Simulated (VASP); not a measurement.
Computed with optB86b-vdW, VASP's PBE PAW potentials (set 64) (plane waves; VASP 6.6.1).

VASP input:

**INCAR**
```
SYSTEM = Mo
PREC = Accurate
ENCUT = 520
EDIFF = 1E-7
NELM = 100
ALGO = Normal
LREAL = .FALSE.
LASPH = .TRUE.
ISMEAR = 0
SIGMA = 0.05
GGA = MK
PARAM1 = 0.1234
PARAM2 = 1.0
LUSE_VDW = .TRUE.
AGGAC = 0.0
LMAXMIX = 4
LWAVE = .FALSE.
LCHARG = .FALSE.
LORBIT = 11
ICHARG = 11
```

KPOINTS:
```
k-points along high-symmetry lines
15
Line-mode
Reciprocal
  0.000000   0.000000   0.000000 ! GAMMA
  0.500000  -0.500000   0.500000 ! H

  0.500000  -0.500000   0.500000 ! H
  0.000000   0.000000   0.500000 ! N

  0.000000   0.000000   0.500000 ! N
  0.000000   0.000000   0.000000 ! GAMMA

  0.000000   0.000000   0.000000 ! GAMMA
  0.250000   0.250000   0.250000 ! P

  0.250000   0.250000   0.250000 ! P
  0.500000  -0.500000   0.500000 ! H

  0.250000   0.250000   0.250000 ! P
  0.000000   0.000000   0.500000 ! N
```

### POSCAR
```
Mo
1
   -1.5741696471     1.5741696471     1.5741696471
    1.5741696471    -1.5741696471     1.5741696471
    1.5741696471     1.5741696471    -1.5741696471
Mo
1
Direct
  0.0000000000   0.0000000000   0.0000000000
```

POTCAR, in this order: Mo_sv (PBE.64 set). Program: vasp_std. Read from the step before: CHGCAR.

Output

File OSZICAR:
```
       N       E                     dE             d eps       ncg     rms          rms(c)
DAV:   1     0.935739543502E+02    0.93574E+02   -0.84460E+03  2004   0.131E+03
DAV:   2    -0.764302310665E+01   -0.10122E+03   -0.97626E+02  2151   0.343E+02
DAV:   3    -0.891744895660E+01   -0.12744E+01   -0.12618E+01  2213   0.381E+01
DAV:   4    -0.892090429233E+01   -0.34553E-02   -0.34550E-02  2181   0.239E+00
DAV:   5    -0.892092534909E+01   -0.21057E-04   -0.21058E-04  2304   0.177E-01
DAV:   6    -0.892092562344E+01   -0.27435E-06   -0.27295E-06  2195   0.179E-02
DAV:   7    -0.892092562875E+01   -0.53142E-08   -0.48186E-08  1992   0.194E-03
   1 F= -.89209256E+01 E0= -.89206867E+01  d E =-.477877E-03
```

**OUTCAR**
```
 val. band max:       12.8886428101   @ k =   0.0000   0.0000   0.3929

 cond. band min:      12.9746685826   @ k =   0.0000   0.0000   0.2143



 k-point     1 :       0.0000    0.0000    0.0000
  band No.  band energies     occupation
      1     -48.7001      2.00000
      2     -21.9850      2.00000
      3     -21.9850      2.00000
      4     -21.9850      2.00000
      5       5.3148      2.00000
      6      11.1544      2.00000
      7      11.1544      2.00000
      8      11.1544      2.00000
      9      14.1933      0.00000
     10      14.1933      0.00000
     11      27.4125      0.00000

 k-point     2 :       0.0357   -0.0357    0.0357
  band No.  band energies     occupation
      1     -48.6935      2.00000
      2     -22.0114      2.00000
      3     -21.9968      2.00000
      4     -21.9968      2.00000
      5       5.4292      2.00000
      6      11.1469      2.00000
      7      11.1469      2.00000
      8      11.2042      2.00000
      9      14.0409      0.00000
     10      14.2461      0.00000
     11      27.5456      0.00000

 k-point     3 :       0.0714   -0.0714    0.0714
  band No.  band energies     occupation
      1     -48.6743      2.00000
      2     -22.0868      2.00000
      3     -22.0314      2.00000
      4     -22.0314      2.00000
      5       5.7624      2.00000
      6      11.1330      2.00000
      7      11.1330      2.00000
      8      11.3525      2.00000
      9      13.6134      0.00000
     10      14.3992      0.00000
     11      27.9180      0.00000

 k-point     4 :       0.1071   -0.1071    0.1071
  band No.  band energies     occupation
      1     -48.6438      2.00000
      2     -22.2008      2.00000
      3     -22.0875      2.00000
      4     -22.0875      2.00000
      5       6.2845      2.00000
      6      11.1367      2.00000
      7      11.1367      2.00000
      8      11.5965      2.00000
      9      12.9826      0.10682
     10      14.6367      0.00000
...
```

The density is held fixed in this step, so its total energy and stress have no physical meaning.

Mo is a metal: the "val. band max" and "cond. band min" lines give only the nearest sampled levels below and above the Fermi level on this path, not the edges of a gap.

The crystal is Mo in the bcc structure. It was relaxed first.
